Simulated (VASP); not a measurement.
Level of theory: rev-vdW-DF2, VASP's PBE PAW potentials (set 64) (plane waves; VASP).

Input for VASP

File KPOINTS:
```
k-points along high-symmetry lines
10
Line-mode
Reciprocal
  0.000000   0.000000   0.000000 ! GAMMA
  0.000000   0.500000   0.000000 ! M

  0.000000   0.500000   0.000000 ! M
 -0.333333   0.666667   0.000000 ! K

 -0.333333   0.666667   0.000000 ! K
  0.000000   0.000000   0.000000 ! GAMMA

  0.000000   0.000000   0.000000 ! GAMMA
  0.000000   0.000000   0.500000 ! A

  0.000000   0.000000   0.500000 ! A
  0.000000   0.500000   0.500000 ! L

  0.000000   0.500000   0.500000 ! L
 -0.333333   0.666667   0.500000 ! H

 -0.333333   0.666667   0.500000 ! H
  0.000000   0.000000   0.500000 ! A

  0.000000   0.500000   0.500000 ! L
  0.000000   0.500000   0.000000 ! M

 -0.333333   0.666667   0.500000 ! H
 -0.333333   0.666667   0.000000 ! K
```

**INCAR**
```
SYSTEM = Os
PREC = Accurate
ENCUT = 520
EDIFF = 1E-7
NELM = 100
ALGO = Normal
LREAL = .FALSE.
LASPH = .TRUE.
ISMEAR = 0
SIGMA = 0.05
GGA = MK
PARAM1 = 0.1234568
PARAM2 = 0.7114
ZAB_VDW = -1.8867
LUSE_VDW = .TRUE.
AGGAC = 0.0
LMAXMIX = 6
LWAVE = .FALSE.
LCHARG = .FALSE.
LORBIT = 11
ICHARG = 11
```

File POSCAR:
```
Os
1
    1.3742932183    -2.3803453190     0.0000000000
    1.3742932183     2.3803453190    -0.0000000000
    0.0000000000    -0.0000000000     4.3324435847
Os
2
Direct
  0.3333330000   0.6666670000   0.2500000000
  0.6666670000   0.3333330000   0.7500000000
```

POTCAR, in this order: Os (PBE.64 set). Program: vasp_std. Read from the step before: CHGCAR.

The resulting files:

### OSZICAR
```
       N       E                     dE             d eps       ncg     rms          rms(c)
DAV:   1     0.114942821794E+03    0.11494E+03   -0.77287E+03  2160   0.127E+03
DAV:   2    -0.108037182084E+02   -0.12575E+03   -0.11339E+03  2304   0.404E+02
DAV:   3    -0.184605508196E+02   -0.76568E+01   -0.70950E+01  2732   0.805E+01
DAV:   4    -0.186319572863E+02   -0.17141E+00   -0.17040E+00  2292   0.126E+01
DAV:   5    -0.186342362026E+02   -0.22789E-02   -0.22783E-02  2520   0.114E+00
DAV:   6    -0.186343056407E+02   -0.69438E-04   -0.69438E-04  2580   0.158E-01
DAV:   7    -0.186343068888E+02   -0.12480E-05   -0.12474E-05  2524   0.179E-02
DAV:   8    -0.186343069474E+02   -0.58643E-07   -0.59327E-07  2064   0.302E-03
   1 F= -.18634307E+02 E0= -.18633598E+02  d E =-.141823E-02
```

OUTCAR:
```
 val. band max:        9.2968248706   @ k =  -0.0000   0.0000   0.0000

 cond. band min:       9.3801260810   @ k =  -0.1481   0.2963   0.0000



 k-point     1 :       0.0000    0.0000    0.0000
  band No.  band energies     occupation
      1      -1.6193      2.00000
      2       1.5242      2.00000
      3       6.1692      2.00000
      4       6.1693      2.00000
      5       6.4456      2.00000
      6       6.9956      2.00000
      7       6.9956      2.00000
      8       7.6112      2.00000
      9       7.6113      2.00000
     10       9.2968      1.02961
     11      10.8189      0.00000
     12      10.8189      0.00000

 k-point     2 :       0.0000    0.0556    0.0000
  band No.  band energies     occupation
      1      -1.4958      2.00000
      2       1.6342      2.00000
      3       5.8937      2.00000
      4       6.2773      2.00000
      5       6.6885      2.00000
      6       6.9222      2.00000
      7       7.0964      2.00000
      8       7.4678      2.00000
      9       7.5234      2.00000
     10       8.6720      2.00000
     11      10.8803      0.00000
     12      11.6224      0.00000

 k-point     3 :       0.0000    0.1111    0.0000
  band No.  band energies     occupation
      1      -1.1354      2.00000
      2       1.9424      2.00000
      3       5.4812      2.00000
      4       6.5973      2.00000
      5       6.6970      2.00000
      6       6.8973      2.00000
      7       7.0755      2.00000
      8       7.2901      2.00000
      9       7.3937      2.00000
     10       8.0084      2.00000
     11      11.0365      0.00000
     12      12.9694      0.00000

 k-point     4 :       0.0000    0.1667    0.0000
  band No.  band energies     occupation
      1      -0.5701      2.00000
      2       2.3682      2.00000
      3       5.0889      2.00000
      4       6.0000      2.00000
      5       6.4364      2.00000
      6       6.9751      2.00000
      7       7.1161      2.00000
...
```

The density is held fixed in this step, so its total energy and stress have no physical meaning. Unless said otherwise, spin-orbit coupling is left out, though it shifts the bands of the heavy elements here.

The crystal is Os in the hcp structure. It was relaxed first. It is a metal: the "val. band max" and "cond. band min" in the log are only the sampled levels on either side of a Fermi level set from the points of this path, not the edges of a gap.
